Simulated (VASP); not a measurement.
Output of a VASP run:

**OSZICAR**
```
       N       E                     dE             d eps       ncg     rms          rms(c)
DAV:   1     0.356200738951E+03    0.35620E+03   -0.20766E+04  1868   0.266E+03
DAV:   2     0.194926749908E+02   -0.33671E+03   -0.32774E+03  1830   0.443E+02
DAV:   3    -0.157541605083E+02   -0.35247E+02   -0.33521E+02  2436   0.179E+02
DAV:   4    -0.170888648361E+02   -0.13347E+01   -0.13123E+01  2548   0.374E+01
DAV:   5    -0.171063813911E+02   -0.17517E-01   -0.17401E-01  2580   0.358E+00    0.140E+01
DAV:   6    -0.157284380290E+02    0.13779E+01   -0.27291E+01  2148   0.114E+02    0.745E+00
DAV:   7    -0.145701630960E+02    0.11583E+01   -0.68485E+00  2236   0.854E+01    0.397E+00
DAV:   8    -0.145723051507E+02   -0.21421E-02   -0.44490E-01  2476   0.783E+00    0.274E+00
DAV:   9    -0.145787723302E+02   -0.64672E-02   -0.27401E-01  2804   0.124E+01    0.181E+00
DAV:  10    -0.145494482946E+02    0.29324E-01   -0.14414E-01  2970   0.104E+01    0.178E-01
DAV:  11    -0.145503526188E+02   -0.90432E-03   -0.14628E-02  2648   0.151E+00    0.197E-01
DAV:  12    -0.145502195675E+02    0.13305E-03   -0.27121E-04  2636   0.186E-01    0.968E-02
DAV:  13    -0.145501527333E+02    0.66834E-04   -0.25100E-04  2558   0.164E-01    0.181E-02
DAV:  14    -0.145501531160E+02   -0.38274E-06   -0.24274E-05  2114   0.491E-02    0.103E-02
DAV:  15    -0.145501531895E+02   -0.73472E-07   -0.76738E-07  2348   0.134E-02
   1 F= -.14550153E+02 E0= -.14550231E+02  d E =0.234354E-03
```

### OUTCAR
```
------------------------ aborting loop because EDIFF is reached ----------------------------------------
  FORCE on cell =-STRESS in cart. coord.  units (eV):
  Direction    XX          YY          ZZ          XY          YZ          ZX
  --------------------------------------------------------------------------------------
  Total       -2.3691351     -2.3691351     -2.3691351      0.0000000     -0.0000000      0.0000000
  in kB      -65.9867906    -65.9867906    -65.9867906      0.0000000     -0.0000000      0.0000000
  external PRESSURE =     -65.9867906 kB  Pullay stress =       0.0000000 kB
  volume of cell :       57.52
      direct lattice vectors                 reciprocal lattice vectors
     3.860241413  0.000000000  0.000000000     0.259051156  0.000000000  0.000000000
     0.000000000  3.860241413  0.000000000     0.000000000  0.259051156  0.000000000
     0.000000000  0.000000000  3.860241413     0.000000000  0.000000000  0.259051156
  FREE ENERGIE OF THE ION-ELECTRON SYSTEM (eV)
  ---------------------------------------------------
  free  energy   TOTEN  =       -14.5501531895 eV

  energy  without entropy=      -14.5503875439  energy(sigma->0) =      -14.55023131
```
(Selected blocks of OUTCAR.)

### POSCAR
```
Cu3Au
1
    3.8602414125     0.0000000000     0.0000000000
    0.0000000000     3.8602414125     0.0000000000
    0.0000000000     0.0000000000     3.8602414125
Cu Au
3 1
Direct
  0.0000000000   0.5000000000   0.5000000000
  0.5000000000   0.0000000000   0.5000000000
  0.5000000000   0.5000000000   0.0000000000
  0.0000000000   0.0000000000   0.0000000000
```

Question: Write an INCAR and KPOINTS that could have produced this output.

Answer: This is not unique; one that fits is the input of the run itself, PW91 GGA, plane waves, VASP's PBE PAW potentials (set 64).

### KPOINTS
```
Automatic mesh
0
Gamma
8 8 8
0 0 0
```

INCAR:
```
# general
SYSTEM  = Cu3Au
PREC    = Accurate
ENCUT   = 520   # plane-wave cut-off (eV)
LREAL   = .False.
LASPH   = .True.

# electronic loop
EDIFF   = 1E-7   # SCF stop (eV)
NELM    = 100
ALGO    = Normal
LMAXMIX = 6

# smearing
ISMEAR  = 1
SIGMA   = 0.1

# functional
GGA     = 91

# ions
ISIF    = 2

# output
LWAVE   = .False.
LCHARG  = .False.
```

POTCAR, in this order: Cu Au (PBE.64 set). Program: vasp_std.

The compound is Cu3Au in the L1_2 structure. This cell is one point of a volume scan, at 1.06 of the reference volume.
